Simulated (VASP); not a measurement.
Given:

```
CELL_PARAMETERS angstrom
      0.00000     2.91106     2.91106
      2.91106     0.00000     2.91106
      2.91106     2.91106     0.00000
ATOMIC_POSITIONS crystal
  Eu 0.00000 0.00000 0.00000
  S  0.50000 0.50000 0.50000
```

Method: optB86b-vdW, VASP's PBE PAW potentials (set 64) (plane waves; VASP). Settings: 520 eV cut-off, Gaussian smearing of 0.050 eV, potentials Eu_2 S.

The 4f electrons are frozen in the core of the lanthanide potential, so 4f levels, which can set the real gap, and their magnetism are missing.

### Question
Give the energies of bands 5 to 10 at the high-symmetry points, in eV from the valence-band maximum.

### Answer

```tsv
band	Γ	X	U	L	W
5	0.00	-1.34	-1.60	-2.95	-1.61
6	0.00	-0.42	-1.28	-1.42	-1.15
7	0.00	-0.42	-0.93	-1.42	-1.15
8	4.02	1.90	3.41	5.75	4.71
9	4.02	6.36	6.81	6.51	4.71
10	4.02	6.56	7.42	7.09	6.85
```

The gap is indirect, 1.90 eV, from the valence maximum at Γ to the conduction minimum at X.

The compound is EuS in the rock salt structure. It was relaxed first, which changed the volume by -7 %.
